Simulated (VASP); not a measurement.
# PbTe, molecular dynamics at constant pressure: which settings are enough?

PbTe, Fm-3m (no. 225), 8 atoms in the cell. PBEsol, molecular dynamics; PAW potentials Pb_d, Te (PBE set). VASP 6.6.1.

Wanted: mean volume within 0.5 %; mean lengths of the cell vectors within 0.3 %.

Ensemble: NpT; Target temperature (K): 600.

POSCAR:
```
TePb
1.0
    6.4620000000      0.0000000000      0.0000000000
    0.0000000000      6.4620000000      0.0000000000
    0.0000000000      0.0000000000      6.4620000000
Pb Te
4 4
Direct
    0.0000000000      0.0000000000      0.0000000000
    0.0000000000      0.5000000000      0.5000000000
    0.5000000000      0.0000000000      0.5000000000
    0.5000000000      0.5000000000      0.0000000000
    0.5000000000      0.0000000000      0.0000000000
    0.5000000000      0.5000000000      0.5000000000
    0.0000000000      0.0000000000      0.5000000000
    0.0000000000      0.5000000000      0.0000000000
```

The series start from Cutoff (eV): 320; Precision and projection: Accurate, reciprocal space; Electronic threshold (eV): 1e-5. Each series keeps the choices made before it, and each single choice may use up half of a tolerance.

## Cutoff (eV)

| Cutoff (eV) | Mean volume (Å³/atom) | Mean lengths of the cell vectors, largest deviation against the largest value | Time (s) |
|---|---|---|---|
| 210 | 31.27 | 1.7 % | 112 |
| 240 | 32.52 | 0.31 % | 139 |
| 280 | 32.65 | 0.12 % | 154 |
| 320 | 32.56 | 0.23 % | 182 |
| 360 | 32.67 | 0.12 % | 191 |
| 410 (reference) | 32.77 | 0 % | 285 |

Chosen: 410; the next looser run is off by more than half of the tolerance, so convergence isn't shown beyond this value.

## Precision and projection

| Precision and projection | Mean volume (Å³/atom) | Mean lengths of the cell vectors, largest deviation against the largest value | Time (s) |
|---|---|---|---|
| Accurate, reciprocal space | 32.77 | 0 % | 285 |
| Accurate, Auto | 32.77 | 0.0016 % | 347 |
| Normal, Auto | 32.77 | 0.0031 % | 132 |
| Low, Auto | 32.6 | 0.24 % | 100 |

Chosen: Normal, Auto, the fastest of those that stay within half of the tolerance.

## Electronic threshold (eV)

| Electronic threshold (eV) | Mean volume (Å³/atom) | Mean lengths of the cell vectors, largest deviation against the largest value | Time (s) |
|---|---|---|---|
| 0.001 | 32.94 | 0.27 % | 98 |
| 0.0001 | 32.81 | 0.061 % | 115 |
| 1e-5 | 32.77 | 0.0062 % | 132 |
| 1e-6 (reference) | 32.78 | 0 % | 156 |

Chosen: 0.0001, the loosest value from which every tighter one stays within half of the tolerance.

## All choices together

| Input | Mean volume (Å³/atom) | Mean lengths of the cell vectors, largest deviation against the largest value | Time (s) |
|---|---|---|---|
| default cutoff, precision and lattice mass (naive) | 32.23 | 1.3 % | 60 |
| chosen settings | 32.81 | 0.061 % | 115 |
| reference settings throughout | 32.78 | 0 % | 332 |

The chosen settings stay within the tolerance of the reference run, but the reference itself isn't shown to be converged in: Cutoff (eV).

Values of the reference run: Mean lengths of the cell vectors: 6.388, 6.406, 6.426 Å.

## The input

INCAR:
```
SYSTEM = TePb
  GGA = PS
  PREC = Normal
  ENCUT = 410
  EDIFF = 1E-4
  NELMIN = 4
  NELM = 60
  ALGO = Normal
  LREAL = Auto
  LASPH = .True.
  ISMEAR = 0
  SIGMA = 0.05
  ISYM = 0
  LWAVE = .False.
  LCHARG = .False.
  IBRION = 0
  NSW = 100
  POTIM = 4.0
  TEBEG = 600
  TEEND = 600
  ISIF = 3
  MDALGO = 3
  LANGEVIN_GAMMA = 10 10
  LANGEVIN_GAMMA_L = 10
  PMASS = 20
  RANDOM_SEED = 779111 0 0
  KPAR = 4
  NCORE = 2
```

KPOINTS:
```
k-points
0
Monkhorst-Pack
  2 2 2
```

Commands:
```
cat potpaw_PBE.64/Pb_d/POTCAR potpaw_PBE.64/Te/POTCAR > POTCAR
mpirun -np 8 vasp_std > vasp.out
```

Limits: 400 fs of 8 atoms are too short for converged averages.

The chosen input took VASP 6.6.1 115 s on 8 cores (AMD EPYC 9R45 (Zen 5)), a shared host.

## An input that fails: cutoff far too low for a variable cell

It runs to its end, but against the unchanged starting input it is off by 26 % in the mean volume, 10 % in the mean lengths of the cell vectors.

Changes against the starting input:
```
- PREC = Accurate
- ENCUT = 320
+ PREC = Low
+ ENCUT = 150
```
